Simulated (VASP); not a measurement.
Here is the system:

```
P
1.0
    1.66158    -4.62838     0.00000
    1.66158     4.62838     0.00000
    0.00000     0.00000     3.36542
P
4
Direct
  0.11913   0.88087   0.97081
  0.38087   0.61913   0.47081
  0.61913   0.38087   0.52919
  0.88087   0.11913   0.02919
```

Level of theory: PBEsol GGA, VASP's PBE PAW potentials (set 64) (plane waves; VASP). Run with 500 eV cut-off, 10×10×9 Γ-centred mesh, first-order Methfessel-Paxton smearing of 0.10 eV, potentials P.

Energy and stress use the plane-wave basis of the starting cell. Without a dispersion term in the relaxation, distances and binding between the weakly bound layers, chains or molecules are unreliable, and so is what depends on them.

Question: The ions, cell shape and volume at an external pressure of 30.0 GPa are relaxed. What does this cell relax into?

Answer: 
```
P
1.0
    1.62116    -4.55722     0.00000
    1.62116     4.55722     0.00000
    0.00000     0.00000     3.25128
P
4
Direct
  0.12136   0.87864   0.00047
  0.37864   0.62136   0.50047
  0.62136   0.37864   0.49953
  0.87864   0.12136   0.99953
```
Space group I4/mmm (139), at a tolerance of 0.03 Å.

Question: How do energy and volume change from the first to the last step?

Answer: The energy (σ→0) changes by +139.2 meV/atom and the volume by -7.2 %, in 22 ionic steps.

The starting cell is compressed black phosphorus. Under an external pressure of 30 GPa its puckered layers turn into flat square double layers, so the relaxed cell no longer has the black structure. It is only what this start leads to, not the stable phase: at this pressure phosphorus is simple cubic in experiment. Symmetry was kept, so distortions that lower it aren't found.
